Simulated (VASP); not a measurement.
# CsCuBr2 (CuAu-ordered zincblende type (invented)) (P-4m2) in VASP: single point with LDA

Aim: the single point of CsCuBr2 (CuAu-ordered zincblende type (invented)) with LDA.

All numbers are computed with VASP 6.6.1; they aren't measurements. Logs are shortened: lines on timing, memory, paths and dates and some standing lists are left out, and cuts for length are marked.

**1. The cell of the first run**

Symmetry: P-4m2, No. 115, tetragonal system. Conventional cell: a = 4.645 Å, b = 4.645 Å, c = 7.237 Å, α = 90.00°, β = 90.00°, γ = 90.00°. Within 4.5 Å of Cs (site symmetry -4m2) lie 4 Br at 3.45 Å. Cu (site symmetry -4m2) has 4 Br at 2.55 Å within 3.4 Å. Br (site symmetry 2mm) has 2 Cu at 2.55 Å within 3.4 Å.

**2. Single point, LDA**

Contents of INCAR:

```
SYSTEM = CsCuBr2
PREC = Accurate ; ENCUT = 520
EDIFF = 1E-7 ; ISMEAR = 0
SIGMA = 0.01 ; LREAL = .False.
LASPH = .True. ; NELM = 80
ALGO = Normal ; ISIF = 2
LWAVE = .False. ; LCHARG = .True.
GGA = CA ; LELF = .True.
LVHAR = .True. ; NBANDS = 25
```

Contents of KPOINTS:

```
regular mesh
0
Gamma
  6 6 4
  0 0 0
```

Contents of POSCAR:

```
CsCuBr2
1.0
    4.6448855910      0.0000000000      0.0000000000
    0.0000000000      4.6448855910      0.0000000000
    0.0000000000      0.0000000000      7.2366186843
Cs Cu Br
1 1 2
Direct
    0.0000000000      0.0000000000      0.0000000000
    0.5000000000      0.5000000000      0.5000000000
    0.0000000000      0.5000000000      0.3530669792
    0.5000000000      0.0000000000      0.6469330208
```

Potentials or basis: VASP PAW LDA potentials, release 64 (Cs_sv, Cu, Br).

The run is started by

```
$ cat potpaw_LDA.64/Cs_sv/POTCAR potpaw_LDA.64/Cu/POTCAR potpaw_LDA.64/Br/POTCAR > POTCAR
$ mpirun -np 1 vasp_std > vasp.out
```

OUTCAR:

```text
SYSTEM = CsCuBr2
   PREC = Accurate
   ENCUT = 520
   EDIFF = 1E-7
   ISMEAR = 0
   LREAL = .False.
   LASPH = .True.
   NELM = 80
   ISIF = 2
   GGA = CA

 ion  position               nearest neighbor table
   1  0.000  0.000  0.000-
   2  0.500  0.500  0.500-   3 2.55   4 2.55   4 2.55   3 2.55
   3  0.000  0.500  0.353-   2 2.55   2 2.55
   4  0.500  0.000  0.647-   2 2.55   2 2.55

  LATTYP: Found a simple tetragonal cell.
 ALAT       =     4.6448855910
 C/A-ratio  =     1.5579756579

  Lattice vectors:

 A1 = (   4.6448855910,   0.0000000000,   0.0000000000)
 A2 = (   0.0000000000,   4.6448855910,   0.0000000000)
 A3 = (   0.0000000000,   0.0000000000,   7.2366186843)

Analysis of symmetry for initial positions (statically):
=====================================================================
 Subroutine PRICEL returns:
 Original cell was already a primitive cell.

 Routine SETGRP: Setting up the symmetry group for a
 simple tetragonal supercell.

 Subroutine GETGRP returns: Found  8 space group operations
 (whereof  8 operations were pure point group operations)
 out of a pool of 16 trial point group operations.

The static configuration has the point symmetry D_2d.

Analysis of symmetry for dynamics (positions and initial velocities):
=====================================================================
 Subroutine PRICEL returns:
 Original cell was already a primitive cell.

 Routine SETGRP: Setting up the symmetry group for a
 simple tetragonal supercell.

 Subroutine GETGRP returns: Found  8 space group operations
 (whereof  8 operations were pure point group operations)
 out of a pool of 16 trial point group operations.

The dynamic configuration has the point symmetry D_2d.

 Subroutine INISYM returns: Found  8 space group operations
 (whereof  8 operations are pure point group operations),
 and found     1 'primitive' translations

----------------------------------------------------------------------------------------

                                     Primitive cell

  volume of cell :     156.1298

  direct lattice vectors                    reciprocal lattice vectors
     4.644885591  0.000000000  0.000000000     0.215290556  0.000000000  0.000000000
     0.000000000  4.644885591  0.000000000     0.000000000  0.215290556  0.000000000
     0.000000000  0.000000000  7.236618684     0.000000000  0.000000000  0.138186084

  length of vectors
     4.644885591  4.644885591  7.236618684     0.215290556  0.215290556  0.138186084

  position of ions in fractional coordinates (direct lattice)
     0.000000000  0.000000000  0.000000000
     0.500000000  0.500000000  0.500000000
     0.000000000  0.500000000  0.353066979
     0.500000000  0.000000000  0.646933021

  ion indices of the primitive-cell ions
   primitive index   ion index
                 1           1
                 2           2
                 3           3
                 4           4

----------------------------------------------------------------------------------------

 KPOINTS: regular mesh

Automatic generation of k-mesh.
 Grid dimensions read from file:
 generate k-points for:    6    6    4

 Generating k-lattice:

  Cartesian coordinates                     Fractional coordinates (reciprocal lattice)
     0.035881759  0.000000000  0.000000000     0.166666667  0.000000000  0.000000000
     0.000000000  0.035881759  0.000000000     0.000000000  0.166666667  0.000000000
     0.000000000  0.000000000  0.034546521     0.000000000  0.000000000  0.250000000

  Length of vectors
     0.035881759  0.035881759  0.034546521

  Shift w.r.t. Gamma in fractional coordinates (k-lattice)
     0.000000000  0.000000000  0.000000000

 Subroutine IBZKPT returns following result:
 ===========================================

 Found     30 irreducible k-points:

 Following reciprocal coordinates:
            Coordinates               Weight
  0.000000  0.000000  0.000000      1.000000
  0.166667  0.000000  0.000000      4.000000
  0.333333  0.000000  0.000000      4.000000
  0.500000  0.000000  0.000000      2.000000
  0.166667  0.166667  0.000000      4.000000
  0.333333  0.166667  0.000000      8.000000
[... 16 lines left out ...]
  0.333333  0.000000  0.500000      4.000000
  0.500000  0.000000  0.500000      2.000000
 [... further k-points ...]
   k-points           NKPTS =     30   k-points in BZ     NKDIM =     30   number of bands    NBANDS=     25
   number of dos      NEDOS =    301   number of ions     NIONS =      4
   total plane-waves  NPLWV =  69984
   dimension x,y,z NGX =    36 NGY =   36 NGZ =   54
   dimension x,y,z NGXF=    72 NGYF=   72 NGZF=  108
   ions per type =               1   1   2
   NGX,Y,Z   is equivalent  to a cutoff of  12.88, 12.88, 12.41 a.u.
   NGXF,Y,Z  is equivalent  to a cutoff of  25.77, 25.77, 24.81 a.u.
 SYSTEM =  CsCuBr2
   PREC   = accura    normal or accurate (medium, high low for compatibility)
   ISTART =      0    job   : 0-new  1-cont  2-samecut
   ICHARG =      2    charge: 1-file 2-atom 10-const
   ISPIN  =      1    spin polarized calculation?
   LNONCOLLINEAR =      F non collinear calculations
   LSORBIT =      F    spin-orbit coupling
   LASPH  =      T    aspherical Exc in radial PAW
   ENCUT  =  520.0 eV  38.22 Ry    6.18 a.u.   8.64  8.64 13.46*2*pi/ulx,y,z
   NELM   =     80;   NELMIN=  2; NELMDL= -5     # of ELM steps
   EDIFF  = 0.1E-06   stopping-criterion for ELM
   LREAL  =      F    real-space projection
   EDIFFG = 0.1E-05   stopping-criterion for IOM
   NSW    =      0    number of steps for IOM
   IBRION =     -1    ionic relax: 0-MD 1-quasi-New 2-CG
   NFREE  =      0    steps in history (QN), initial steepest desc. (CG)
   ISIF   =      2    stress and relaxation
   ISYM   =      2    0-nonsym 1-usesym 2-fastsym
   POTIM  = 0.5000    time-step for ionic-motion
   TEBEG  =    0.0;   TEEND  =   0.0 temperature during run
   PSTRESS=    0.0 pullay stress
   NELECT =      34.0000    total number of electrons
   NUPDOWN=      -1.0000    fix difference up-down
   EMIN   =  10.00;   EMAX   =-10.00  energy-range for DOS
   EFERMI =   0.00;   METHOD = LEGACY
   ISMEAR =     0;   SIGMA  =   0.01  broadening in eV -4-tet -1-fermi 0-gaus
   EFERMI_NEDOS =   21; number of points for ismear=-14 and -15
   IALGO  =     38    algorithm
   IMIX   =      4    mixing-type and parameters
     AMIX     =   0.40;   BMIX     =  1.00
     AMIX_MAG =   1.60;   BMIX_MAG =  1.00
  volume/ion in A,a.u.               =      39.03       263.40
  Fermi-wavevector in a.u.,A,eV,Ry     =   0.984931  1.861250 13.198868  0.970089
  Thomas-Fermi vector in A             =   2.116201
   LORBIT       =      0    0 simple, 1 ext, 2 COOP (PROOUT), +10 PAW based schemes
   GGA     = CA    functional components
   LHFCALC =     F    Hartree Fock is set to
   AEXX    =    0.0000 exact exchange contribution
   IVDW    =     0    specifies the selected vdW correction
   LEPSILON=     F    determine dielectric tensor
   LRPA    =     F    only Hartree local field effects (RPA)
 non-spin polarized calculation
 Gauss-broadening in eV      SIGMA  =   0.01
  energy-cutoff  :      520.00
  volume of cell :      156.13
 maximum number of plane-waves:      4250
 NGX is ok and might be reduce to    36
   NGX = 17   NGY = 17   NGZ = 27

 number of electron      34.0000000 magnetization

 Free energy of the ion-electron system (eV)
  ---------------------------------------------------
  ext. energy  EPLUGINS =         0.00000000
  ---------------------------------------------------
  free energy    TOTEN  =       -13.22108361 eV

  energy without entropy =      -13.22108361  energy(sigma->0) =      -13.22108361

 E-fermi :   0.7741     XC(G=0):  -7.7189

 val. band max:        0.6566860094   @ k =   0.1667   0.1667   0.0000
 cond. band min:       1.5563895788   @ k =   0.0000   0.0000   0.0000
 fundamental gap:      0.8997035694
 Fermi energy:         0.7740666419

 k-point     1 :       0.0000    0.0000    0.0000
  band No.  band energies     occupation
      1     -21.0776      2.00000
      2     -14.0890      2.00000
      3     -13.7815      2.00000
      4      -7.8492      2.00000
      5      -7.8492      2.00000
      6      -7.8006      2.00000
[... 17 lines left out ...]
     24       6.8066      0.00000
     25       7.3054      0.00000

 k-point     2 :       0.1667    0.0000    0.0000
  band No.  band energies     occupation
      1     -21.0724      2.00000
      2     -14.0596      2.00000
      3     -13.7916      2.00000
      4      -7.9355      2.00000
      5      -7.8405      2.00000
      6      -7.8065      2.00000
[... 17 lines left out ...]
     24       6.6753      0.00000
     25       6.8371      0.00000

 k-point     3 :       0.3333    0.0000    0.0000
  band No.  band energies     occupation
      1     -21.0617      2.00000
      2     -13.9865      2.00000
      3     -13.8263      2.00000
      4      -8.0912      2.00000
      5      -7.8253      2.00000
      6      -7.8228      2.00000
[... 17 lines left out ...]
     24       6.6206      0.00000
     25       6.7944      0.00000

 k-point     4 :       0.5000    0.0000    0.0000
  band No.  band energies     occupation
      1     -21.0563      2.00000
      2     -13.9206      2.00000
      3     -13.8728      2.00000
      4      -8.1640      2.00000
      5      -7.8358      2.00000
      6      -7.8139      2.00000
[... 17 lines left out ...]
     24       6.7531      0.00000
     25       7.3392      0.00000

 k-point     5 :       0.1667    0.1667    0.0000
  band No.  band energies     occupation
      1     -21.0671      2.00000
      2     -14.0324      2.00000
      3     -13.7993      2.00000
      4      -7.9289      2.00000
      5      -7.9224      2.00000
      6      -7.8103      2.00000
[... 17 lines left out ...]
     24       6.5184      0.00000
     25       6.8418      0.00000

 k-point     6 :       0.3333    0.1667    0.0000
  band No.  band energies     occupation
      1     -21.0565      2.00000
      2     -13.9652      2.00000
      3     -13.8272      2.00000
      4      -8.0796      2.00000
      5      -7.9057      2.00000
      6      -7.8254      2.00000
[... 17 lines left out ...]
     24       6.8037      0.00000
     25       6.8469      0.00000
[... 393 lines left out ...]
 k-point    21 :       0.0000    0.0000    0.5000
  band No.  band energies     occupation
      1     -21.0775      2.00000
      2     -14.1309      2.00000
      3     -13.7363      2.00000
      4      -7.8476      2.00000
      5      -7.8476      2.00000
      6      -7.7960      2.00000
[... 17 lines left out ...]
     24       6.7350      0.00000
     25       6.8235      0.00000

 k-point    22 :       0.1667    0.0000    0.5000
  band No.  band energies     occupation
      1     -21.0722      2.00000
      2     -14.0961      2.00000
      3     -13.7531      2.00000
      4      -7.9366      2.00000
      5      -7.8390      2.00000
      6      -7.7990      2.00000
[... 17 lines left out ...]
     24       6.7209      0.00000
     25       6.9194      0.00000

 k-point    23 :       0.3333    0.0000    0.5000
  band No.  band energies     occupation
      1     -21.0616      2.00000
      2     -14.0076      2.00000
      3     -13.8056      2.00000
      4      -8.1026      2.00000
      5      -7.8217      2.00000
      6      -7.8077      2.00000
[... 17 lines left out ...]
     24       7.0427      0.00000
     25       7.0626      0.00000

 k-point    24 :       0.5000    0.0000    0.5000
  band No.  band energies     occupation
      1     -21.0562      2.00000
      2     -13.9198      2.00000
      3     -13.8752      2.00000
      4      -8.1810      2.00000
      5      -7.8130      2.00000
      6      -7.8126      2.00000
[... 17 lines left out ...]
     24       6.9480      0.00000
     25       7.0732      0.00000

 [... further k-points ...]
[... 5 lines left out ...]
  --------------------------------------------------------------------------------------
  -------------------------------------------------------------------------------------
  Total       -2.5767255     -2.5767255     -2.2156753      0.0000000     -0.0000000     -0.0000000
  in kB      -26.4419215    -26.4419215    -22.7368855      0.0000000     -0.0000000     -0.0000000
  external PRESSURE =     -25.2069095 kB  Pullay stress =       0.0000000 kB

 VOLUME and BASIS-vectors are now :
 -----------------------------------------------------------------------------
  energy-cutoff  :      520.00
  volume of cell :      156.13
      direct lattice vectors                 reciprocal lattice vectors
     4.644885591  0.000000000  0.000000000     0.215290556  0.000000000  0.000000000
     0.000000000  4.644885591  0.000000000     0.000000000  0.215290556  0.000000000
     0.000000000  0.000000000  7.236618684     0.000000000  0.000000000  0.138186084

 POSITION                                       TOTAL-FORCE (eV/Angst)
 -----------------------------------------------------------------------------------
      0.00000      0.00000      0.00000        -0.000000      0.000000      0.000000
      2.32244      2.32244      3.61831         0.000000      0.000000      0.000000
      0.00000      2.32244      2.55501        -0.000000      0.000000      0.174290
      2.32244      0.00000      4.68161        -0.000000      0.000000     -0.174290
 -----------------------------------------------------------------------------------
    total drift:                                0.000000      0.000000      0.000000

  FREE ENERGIE OF THE ION-ELECTRON SYSTEM (eV)
  ---------------------------------------------------
  free  energy   TOTEN  =       -13.2210836119 eV

  energy  without entropy=      -13.2210836119  energy(sigma->0) =      -13.22108361
```

It took 90 s on 1 thread of Intel Xeon Platinum 8259CL at 2.50GHz (Skylake/Cascade Lake), shared host; peak memory 0.29 GiB.

What came out:

- Free energy: -13.2211 eV
- Pressure: -2.5 GPa
- Largest force: 0.174 eV/Å
- Band gap on the k mesh: 0.90 eV, indirect (least direct gap 1.08 eV)

Forces in eV/Å, atoms in the order of the input:
```
Cs   0.000  0.000  0.000
Cu   0.000  0.000  0.000
Br   0.000  0.000  0.174
Br   0.000  0.000 -0.174
```

Stress tensor (GPa, compression positive):
```
-2.64  0.00  0.00
 0.00 -2.64  0.00
 0.00  0.00 -2.27
```

Levels at points of the mesh, in eV from the valence-band top:
```csv
k point,band 13,band 14,band 15,band 16,band 17,band 18,band 19,band 20,band 21,band 22
"(0.00, 0.00, 0.00)",-0.96,-0.84,-0.24,-0.24,-0.18,0.90,2.77,3.56,4.20,5.34
"(0.50, 0.00, 0.00)",-1.01,-0.86,-0.60,-0.45,-0.09,2.66,3.21,4.09,5.18,5.45
"(0.50, 0.50, 0.00)",-1.05,-1.00,-1.00,-0.53,-0.39,2.70,4.28,4.28,5.78,6.35
"(0.00, 0.00, 0.50)",-0.96,-0.85,-0.29,-0.20,-0.20,1.95,2.29,3.84,3.88,5.57
"(0.50, 0.00, 0.50)",-0.99,-0.85,-0.59,-0.45,-0.14,2.50,3.58,4.27,4.80,4.94
"(0.50, 0.50, 0.50)",-1.03,-1.01,-1.01,-0.47,-0.46,3.04,3.75,3.75,5.49,6.56
```

Caveat: spin-orbit coupling is left out, which moves the levels of the heavy elements.
